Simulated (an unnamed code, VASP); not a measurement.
# Al108P107 (V_P) in two plane-wave programs, part 2 of 2

Aim: how closely do two programs agree when they are given the same cell, functional and k mesh? The cell is taken from a series of runs on this material, whose earlier steps may have relaxed, scaled, displaced or heated it; both programs get it as it stands.

VASP 6.6.1 and the unnamed code.

So far. Step 2 (VASP: single point, LDA): The run ends at a pressure of -0.46 GPa, with forces up to 0.023 eV/Å.

## 3. The unnamed code: single point, LDA

Level of this step: the unnamed code beside VASP: Kohn-Sham DFT, plane waves, LDA (unnamed code).

The unnamed code runs on its default PAW (the set named soft_2) files.

The same cell, functional (in two slightly different forms), mesh and smearing now go to the unnamed code.

The input, input.yaml:

```yaml
crystal:
  lattice:
    - [16.30124751, 0.0, 0.0]
    - [0.0, 0.0, -16.30124751]
    - [0.0, 16.30124751, 0.0]
  atoms:
    - { symbol: Al, position: [-0.00024357091, -0.00013748991, -3.707466e-05] }
    - { symbol: Al, position: [-0.00029160563, 0.16665442016, 0.16655520517] }
    - { symbol: Al, position: [0.16653248353, -0.00018487113, 0.16656759724] }
    - { symbol: Al, position: [0.16651064047, 0.16663261394, -0.00012389088] }
    - { symbol: P, position: [0.0830640418, 0.08319743624, 0.24992565495] }
    - { symbol: P, position: [0.08321966735, 0.25003855361, 0.08325020071] }
    - { symbol: P, position: [0.24990023982, 0.0833216234, 0.08324183949] }
    - { symbol: P, position: [0.24974409719, 0.24988611271, 0.25006980233] }
    - { symbol: Al, position: [-0.00027485622, -0.00019777072, 0.3333909695] }
    - { symbol: Al, position: [-0.00020723123, 0.16663456253, 0.49999295627] }
    - { symbol: Al, position: [0.16645105065, -0.00011509488, 0.4999762818] }
    - { symbol: Al, position: [0.16630248057, 0.16652072548, 0.33320352189] }
    - { symbol: P, position: [0.08399710231, 0.08413093748, 0.58333254486] }
    - { symbol: P, position: [0.08320824475, 0.24991478581, 0.4166412511] }
    - { symbol: P, position: [0.24967508064, 0.08331841704, 0.41657377402] }
    - { symbol: P, position: [0.25183151636, 0.2519429263, 0.58261565797] }
    - { symbol: Al, position: [9.91653e-05, 0.00019792582, 0.66656213319] }
    - { symbol: Al, position: [-0.00018077635, 0.16662891049, 0.83319634628] }
    - { symbol: Al, position: [0.16651375719, -4.402207e-05, 0.8331984278] }
    - { symbol: Al, position: [0.16753444945, 0.16767400651, 0.66698356556] }
    - { symbol: P, position: [0.08317208181, 0.08330727761, 0.91652541764] }
    - { symbol: P, position: [0.08330283257, 0.25018668958, 0.74964718683] }
    - { symbol: P, position: [0.25004919059, 0.0834718906, 0.74965683118] }
    - { symbol: P, position: [0.2500529665, 0.25017271892, 0.91637099563] }
    - { symbol: Al, position: [7.608326e-05, 0.33327574502, -0.0003662446] }
    - { symbol: Al, position: [0.000102917, 0.49977405267, 0.16695954592] }
    - { symbol: Al, position: [0.16650887233, 0.33328505875, 0.16663567298] }
    - { symbol: Al, position: [0.16645211941, 0.49987925766, -7.727904e-05] }
    - { symbol: P, position: [0.08405556804, 0.41660806415, 0.250914855] }
    - { symbol: P, position: [0.08321680861, 0.58308117929, 0.08337706662] }
    - { symbol: P, position: [0.24971200383, 0.41658000922, 0.08326282036] }
    - { symbol: P, position: [0.25013402531, 0.58285722819, 0.25028141853] }
    - { symbol: Al, position: [-0.00021604681, 0.33330696251, 0.33339305618] }
    - { symbol: Al, position: [-0.0005286188, 0.49986988599, 0.49999054772] }
    - { symbol: Al, position: [0.16586907867, 0.33321720796, 0.49998891514] }
    - { symbol: Al, position: [0.16766871344, 0.50014932354, 0.33452073806] }
    - { symbol: P, position: [0.08289650338, 0.41653747157, 0.58332900169] }
    - { symbol: P, position: [0.08343038478, 0.58285303316, 0.41698611748] }
    - { symbol: P, position: [0.25196124966, 0.41581564164, 0.41882834015] }
    - { symbol: P, position: [0.2519354659, 0.58102896463, 0.58402129278] }
    - { symbol: Al, position: [-0.00056795589, 0.33323186536, 0.66662209587] }
    - { symbol: Al, position: [-0.00020545923, 0.49988000935, 0.83322856671] }
    - { symbol: Al, position: [0.16750250584, 0.33284889522, 0.83219203604] }
    - { symbol: Al, position: [0.16587961425, 0.49985419405, 0.66666600736] }
    - { symbol: P, position: [0.0839757667, 0.41651096179, 0.91572427716] }
    - { symbol: P, position: [0.08322379617, 0.58322730507, 0.74996155943] }
    - { symbol: P, position: [0.25177911846, 0.41720440213, 0.74796769828] }
    - { symbol: P, position: [0.24971739993, 0.58325491368, 0.91651926618] }
    - { symbol: Al, position: [-0.0002843139, 0.66644505209, 4.367665e-05] }
    - { symbol: Al, position: [-0.00018446892, 0.83317611724, 0.16665676089] }
    - { symbol: Al, position: [0.1665752024, 0.66639874401, 0.16676939966] }
    - { symbol: Al, position: [0.16654784466, 0.83328142678, 2.925583e-05] }
    - { symbol: P, position: [0.08323559394, 0.74974734544, 0.25008891733] }
    - { symbol: P, position: [0.08315200699, 0.91654398187, 0.083300404] }
    - { symbol: P, position: [0.24988456856, 0.74976357119, 0.08337715398] }
    - { symbol: P, position: [0.24988501482, 0.91645935647, 0.25006476806] }
    - { symbol: Al, position: [-7.543808e-05, 0.66640620491, 0.33342614734] }
    - { symbol: Al, position: [8.922039e-05, 0.83287889283, 0.50005105676] }
    - { symbol: Al, position: [0.16765142232, 0.66534319163, 0.49968839346] }
    - { symbol: Al, position: [0.16657084088, 0.8330668734, 0.33342850565] }
    - { symbol: P, position: [0.08403247239, 0.74894368217, 0.58323946631] }
    - { symbol: P, position: [0.08322284993, 0.91645806135, 0.41675700073] }
    - { symbol: P, position: [0.25013324871, 0.74956949056, 0.41698616929] }
[... 36 lines left out ...]
    - { symbol: Al, position: [0.49977408464, 0.33321672934, 0.16631222499] }
    - { symbol: Al, position: [0.49972520534, 0.49988403649, 0.00023622618] }
    - { symbol: P, position: [0.41645595868, 0.41651617235, 0.24975599008] }
    - { symbol: P, position: [0.41639304469, 0.58324543824, 0.08328208592] }
    - { symbol: P, position: [0.58311993624, 0.41660106215, 0.08330386719] }
    - { symbol: P, position: [0.58310089032, 0.58324981572, 0.25006116145] }
    - { symbol: Al, position: [0.33309604668, 0.33320584673, 0.33271919959] }
    - { symbol: Al, position: [0.33597315892, 0.49708901391, 0.50276951752] }
    - { symbol: Al, position: [0.49730419187, 0.33567643668, 0.50242637039] }
    - { symbol: Al, position: [0.49976479634, 0.49989988467, 0.33268847408] }
    - { symbol: P, position: [0.41717154098, 0.58107811423, 0.41875861408] }
    - { symbol: P, position: [0.58105949765, 0.41725406541, 0.41864165302] }
    - { symbol: P, position: [0.58098798222, 0.58109753871, 0.58259646998] }
    - { symbol: Al, position: [0.33563661137, 0.33578258879, 0.66413353779] }
    - { symbol: Al, position: [0.33304581131, 0.49988081036, 0.83388922701] }
    - { symbol: Al, position: [0.49977053011, 0.33319281073, 0.83389158437] }
    - { symbol: Al, position: [0.49702243527, 0.49718334664, 0.66391254278] }
    - { symbol: P, position: [0.41640980481, 0.4165446662, 0.91681479412] }
    - { symbol: P, position: [0.41571501874, 0.58109812154, 0.747887865] }
    - { symbol: P, position: [0.58094746535, 0.41581355453, 0.74782318928] }
    - { symbol: P, position: [0.58276758557, 0.58289990016, 0.91635365472] }
    - { symbol: Al, position: [0.3330869982, 0.66650810493, -4.885281e-05] }
    - { symbol: Al, position: [0.33320983804, 0.83288736564, 0.16693972738] }
    - { symbol: Al, position: [0.49969330995, 0.66647392463, 0.16662718541] }
    - { symbol: Al, position: [0.49971329799, 0.83288802731, -0.00036119388] }
    - { symbol: P, position: [0.41637732983, 0.74894792662, 0.25089327597] }
    - { symbol: P, position: [0.41643895834, 0.91657578195, 0.08328474536] }
    - { symbol: P, position: [0.58294231508, 0.74974422759, 0.0832445714] }
    - { symbol: P, position: [0.58293324539, 0.91655962782, 0.25009281595] }
    - { symbol: Al, position: [0.33283046405, 0.66535530986, 0.33449195023] }
    - { symbol: Al, position: [0.33311682872, 0.83351964484, 0.49999559382] }
    - { symbol: Al, position: [0.49977481936, 0.66710613122, 0.49996883654] }
    - { symbol: Al, position: [0.49967332222, 0.8332016747, 0.33339767945] }
    - { symbol: P, position: [0.41644869677, 0.75007077768, 0.58330869062] }
    - { symbol: P, position: [0.41637891271, 0.91659336628, 0.41659367644] }
    - { symbol: P, position: [0.58306124361, 0.7497813816, 0.41664635888] }
    - { symbol: P, position: [0.58311765495, 0.91656292354, 0.58329693927] }
    - { symbol: Al, position: [0.33311250574, 0.66709651691, 0.66662632247] }
    - { symbol: Al, position: [0.33311666323, 0.83318915359, 0.83321911585] }
    - { symbol: Al, position: [0.50007603411, 0.66541512136, 0.83215543751] }
    - { symbol: Al, position: [0.49974516959, 0.83352532834, 0.66663300377] }
    - { symbol: P, position: [0.41645625153, 0.74897895829, 0.9157241639] }
    - { symbol: P, position: [0.41641447518, 0.91657537904, 0.74999172132] }
    - { symbol: P, position: [0.58277229577, 0.74961491735, 0.74963461321] }
    - { symbol: P, position: [0.58296478448, 0.91649296775, 0.91649847923] }
    - { symbol: Al, position: [0.66634031339, -0.00018204959, 1.48809e-05] }
    - { symbol: Al, position: [0.66639817301, 0.16658566659, 0.16669500967] }
    - { symbol: Al, position: [0.8331360352, -0.00017527961, 0.16661023912] }
    - { symbol: Al, position: [0.83315911659, 0.16664959299, 7.61246e-06] }
    - { symbol: P, position: [0.74969909649, 0.0832608933, 0.25004095388] }
    - { symbol: P, position: [0.7496372015, 0.25003443389, 0.08332024456] }
    - { symbol: P, position: [0.91642115075, 0.08327514251, 0.08328780558] }
    - { symbol: P, position: [0.91641908768, 0.25003210425, 0.25009996443] }
    - { symbol: Al, position: [0.66636048619, -8.73969e-05, 0.33335718128] }
    - { symbol: Al, position: [0.66530862705, 0.16766164802, 0.49956717098] }
    - { symbol: Al, position: [0.83274494687, 0.00021369404, 0.49999590311] }
    - { symbol: Al, position: [0.83305483584, 0.16659527805, 0.33334665762] }
    - { symbol: P, position: [0.74882038278, 0.08414463086, 0.58324521621] }
    - { symbol: P, position: [0.74952850752, 0.25015851897, 0.41689140353] }
    - { symbol: P, position: [0.91640870747, 0.08331907566, 0.41677122166] }
    - { symbol: P, position: [0.91640090227, 0.24986529583, 0.5832782306] }
    - { symbol: Al, position: [0.66638489712, -0.0001301123, 0.6665998017] }
    - { symbol: Al, position: [0.66649084676, 0.16650129635, 0.83338316239] }
    - { symbol: Al, position: [0.8331456437, -0.0001969904, 0.83319113488] }
    - { symbol: Al, position: [0.83306859139, 0.16661215285, 0.66658626958] }
    - { symbol: P, position: [0.74977671142, 0.08320344585, 0.91663668009] }
    - { symbol: P, position: [0.74965148525, 0.24988301788, 0.74997330536] }
    - { symbol: P, position: [0.9164498078, 0.08331884362, 0.74980358031] }
    - { symbol: P, position: [0.91645317116, 0.25004355115, 0.91648937603] }
    - { symbol: Al, position: [0.66635503003, 0.33330421256, -4.025787e-05] }
    - { symbol: Al, position: [0.66638278801, 0.49989750588, 0.16665725324] }
    - { symbol: Al, position: [0.8327862583, 0.3332305663, 0.16695598249] }
    - { symbol: Al, position: [0.83274379233, 0.49982532419, -0.00038044915] }
    - { symbol: P, position: [0.74887502576, 0.4165230206, 0.2508475837] }
    - { symbol: P, position: [0.74966179086, 0.58310045218, 0.08324944881] }
    - { symbol: P, position: [0.91641283698, 0.41655369076, 0.08328933072] }
    - { symbol: P, position: [0.91652429471, 0.58309502772, 0.25006773522] }
    - { symbol: Al, position: [0.66534298142, 0.33283546661, 0.33436223664] }
    - { symbol: Al, position: [0.66701830274, 0.49994116714, 0.49990751632] }
    - { symbol: Al, position: [0.83336534559, 0.33323239916, 0.49993061084] }
    - { symbol: Al, position: [0.83308284556, 0.49991098794, 0.33330768415] }
    - { symbol: P, position: [0.74992271668, 0.41654884826, 0.58324639659] }
    - { symbol: P, position: [0.74965848394, 0.58329044642, 0.41655755091] }
    - { symbol: P, position: [0.91640024984, 0.41660564149, 0.41659178918] }
    - { symbol: P, position: [0.91640253207, 0.58324753435, 0.58326925391] }
    - { symbol: Al, position: [0.66700329893, 0.3332033529, 0.66661407165] }
    - { symbol: Al, position: [0.66522468575, 0.50021412988, 0.83210309193] }
    - { symbol: Al, position: [0.83307929696, 0.33329920025, 0.83321438002] }
    - { symbol: Al, position: [0.83334298887, 0.49988456754, 0.6665850925] }
    - { symbol: P, position: [0.74880349141, 0.41662084297, 0.91567633552] }
    - { symbol: P, position: [0.74947080039, 0.582904485, 0.74964045025] }
    - { symbol: P, position: [0.91641101552, 0.41659880708, 0.74997586546] }
    - { symbol: P, position: [0.91638976452, 0.58307989768, 0.91652620339] }
    - { symbol: Al, position: [0.6663229238, 0.66644089273, -0.00013089172] }
    - { symbol: Al, position: [0.66631320128, 0.83325562783, 0.16656585296] }
    - { symbol: Al, position: [0.83317846342, 0.66645972024, 0.16657732439] }
    - { symbol: Al, position: [0.83310121785, 0.83318852418, -2.600701e-05] }
    - { symbol: P, position: [0.74978397032, 0.74991549627, 0.24993136099] }
    - { symbol: P, position: [0.74969126893, 0.91653204319, 0.08329387175] }
    - { symbol: P, position: [0.91644614711, 0.74983218248, 0.08331119096] }
    - { symbol: P, position: [0.91645724278, 0.91652043505, 0.25002219048] }
    - { symbol: Al, position: [0.6664535618, 0.66668911824, 0.33321088872] }
    - { symbol: Al, position: [0.66634355372, 0.83317384127, 0.50000716984] }
    - { symbol: Al, position: [0.83308996426, 0.66651039008, 0.49995702016] }
    - { symbol: Al, position: [0.83317707402, 0.83325094926, 0.33339348066] }
    - { symbol: P, position: [0.74883517759, 0.74893910931, 0.58332716909] }
    - { symbol: P, position: [0.74964425922, 0.91655711162, 0.41677165882] }
    - { symbol: P, position: [0.91651878516, 0.74974833394, 0.4167507166] }
    - { symbol: P, position: [0.91641223015, 0.91654369041, 0.58329052633] }
    - { symbol: Al, position: [0.66526228228, 0.66538790849, 0.666934582] }
    - { symbol: Al, position: [0.66634426805, 0.83308765523, 0.8332110502] }
    - { symbol: Al, position: [0.83300810713, 0.66642584447, 0.83319865338] }
    - { symbol: Al, position: [0.83277038263, 0.83284315425, 0.66655271385] }
    - { symbol: P, position: [0.74967071649, 0.7497586958, 0.91653749302] }
    - { symbol: P, position: [0.74964865074, 0.91647116109, 0.74981685818] }
    - { symbol: P, position: [0.91638326775, 0.74973059989, 0.74981389339] }
    - { symbol: P, position: [0.91641740889, 0.91653266588, 0.9165675579] }
  host:
    repeats: [3, 3, 3]
    atoms:
      - { symbol: Al, position: [0.0, 0.0, 0.0] }
      - { symbol: Al, position: [0.0, 0.5, 0.5] }
      # ... 6 more atoms of the perfect host
total_charge: 1
basis:
  ecutwfc: 420
  xc_grid: 2
hamiltonian:
  xc: lda
kpoints:
  mp_grid: { grid: [1, 1, 1] }
scf:
  occupations: { method: fermi_dirac, width: 0.01 }
  max_iter: 100
output:
  forces: true
  charged_corrections:
    epsilon: 8.28
    static_epsilon: 10.4
    defect_position: [0.416667, 0.416667, 0.583333]
checkpoint:
  read: "../qp1.relax_smeared.run"
  write: "../cc1.qp1.l1.4.run"
  compress: false
  write_wavefunctions: false
  write_every: 100000
```

Launch:

```
> dft run input.yaml --threads 4 --pin off --max-ram 18841MiB --backend cpu --events-out ev --progress --plain --runs-dir out
```

Numbers of over 12 decimals in the logs are rounded to 6 here.

Log:

```text
Warning: checkpoint.read: the run can stay near the saved state's solution: 215 site(s) moved relative to the saved geometry (max |Δs| = 5.604e-4 fractional); the SCF starts from the saved state under `checkpoint.density_extrapolation: transplant`, in force with no word given; its orbitals are not used off its sites. A run without `checkpoint.read` takes nothing of the state. A lower free energy from it at the same positions (and U, V and field ramp, if any) shows a solution that this start missed, and an equal or higher one rules none out (checkpoint.read, Limitations, in the input reference)
Engine: dft, aarch64-unknown-linux-gnu
Pseudopotentials: kind: paw
Pseudopotential: Al, paw, valence charge 3, recommended cutoff 420 eV (normal), Al.paw
Pseudopotential: P, paw, valence charge 5, recommended cutoff 420 eV (normal), P.paw
Functional definition: SPW92
  exchange = slater_x
  correlation = pw_c
Crystal: 215 atoms, lattice volume = 4331.741 Å³
Basis set: ecut = 420 eV, 84823 PW (Γ), exchange–correlation on 240×240×240 points (8 copies of the dense FFT grid, shifted against one another)
Bands: 644, of which v1, the nominal top of the filled ones, is band 429 counted from 1 (428 counted from 0)
Symmetry: 1 space group operations
Space group: P1 (ITA 1), of the structure as read, at distance tolerance 1.6e-4 Å
k-points: 1
Non-local potential: Al, projectors of the file, l = 0: 2, l = 1: 2, l = 2: 1
Non-local potential: P, projectors of the file, l = 0: 2, l = 1: 2, l = 2: 2
PAW form: soft (Blöchl's): semilocal exchange-correlation on the pseudo side does not see the compensation charge
[...]
E_vpaw       = -1339.538860  (= ΣTr[D̂ρ^β])
  E_aug_tail   = -0.000068  (compensation charges beyond the density's cutoff)
  E_ewald      = -25471.035257
  E_core_change = 18.573995  (= ΣΔE_core)
  E_smearing   = -0.000000  (= −TS)
  E_closure    = -0.000000  (closes the sum)
  E_deformation_potential = 12.229787  (in the stress; not in F)
  Σ components = -133199.706027   (vs F -133199.706027, Δ=0.00e0)
[...]
atom 172  P     -0.00139467     0.00110134     0.00184564
  atom 173  P     -0.00153265     0.00083869     0.00160675
  atom 174  P     -0.00021698     0.00013430     0.00275885
  atom 175  P     -0.00055334     0.00073814     0.00201497
  atom 176  Al     0.00671603    -0.00732448    -0.00937970
  atom 177  Al     0.00629833     0.00541648     0.00830311
  atom 178  Al    -0.00887993     0.00445204    -0.00391556
  atom 179  Al    -0.00692681    -0.00444009     0.00792801
[...]
atom 212  P     -0.00025519    -0.00089031     0.00138726
  atom 213  P     -0.00022547    -0.00056383     0.00133591
  atom 214  P      0.00158630    -0.00161002     0.00146241
  atom 215  P      0.00051407     0.00031271     0.00036694
  max |Σ_I F_I| component: 4.00e-4 eV/Å
--- Charged-cell corrections in eV (Makov–Payne, q = +1.000 e, ε = 8.280 of the electrons, 10.400 with the ions) ---
  F (periodic)     = -133199.706027  (uncorrected; the corrections below are reported, never added to it)
  E_corr1          = +0.151348  (monopole, q²α_M/2εL)
  F Makov-Payne    = n/a  (the rows are of the electrons' constant alone; dft place-levels tells what screens the charge)
  no potential alignment in this run, which stands beside a crystal: run the host's input off dft write-host-input, and read the two finished runs by dft place-levels (neither reads a slab, a wire or a sheet, whose cell leaves a vacuum)
--- Band table (eV) ---
  k-point 0: bands = [... 425 lower, 4.6774, 4.9495, 4.9497, 4.9498, 6.4012, 6.4013, 6.4324, 6.6993, ... 211 higher]
[key lines of the parts left out:]
SCF converged after 6 iterations
Free energy (F): -133199.706027 eV
Fermi energy:    5.677393 eV
```

The job ended after 1.8 min (4 threads of Arm Neoverse V2, shared host; peak memory 6 GiB).

## 4. Side by side

Known differences besides the potentials themselves: the two LDA forms differ slightly; the cutoff is 420 eV in the unnamed code and 400 eV in VASP (PREC = Accurate, projectors in real space); VASP's log shows a relativistic correction to its local exchange, the unnamed code's none. Total energies have different zeros and are not compared.

Compared:

```csv
quantity,unnamed code,VASP,difference
gap on the k mesh (eV),1.451,1.446,+0.005
```

The largest component of a force difference here is 4 meV/Å. A gap on the mesh is an upper bound, since the band edges may lie between its points. The cell carries a charge of +1 e against a uniform background, so its pressure also hangs on how the neutralising background is counted, and in a defect's cell a gap may be the spacing between its levels.

## 5. Summary of results

- difference in gap on the k mesh (single point, LDA): 0.0053 eV

**Reading.** The difference in gap on the k mesh is 0.0053 eV (single point, LDA), within the 0.08 eV picked in this series as the mark of a large difference. How closely two codes agree says nothing of how well the functional describes the real material.

[Lines on the potential files, build, host, timing and source positions are cut from VASP's logs without a mark.]

[Logs are printed without paths, hosts, clocks, repeated set-up lines and the standing remarks that a program may print on its own settings, such as how far it seeks lower states.]

[Hosts, paths, dates, database ids (printed as entryN), source tags and the programs' standing remarks are cut or masked in the printed files.]

[VASP runs that did not converge can be left out without a line of their own.]
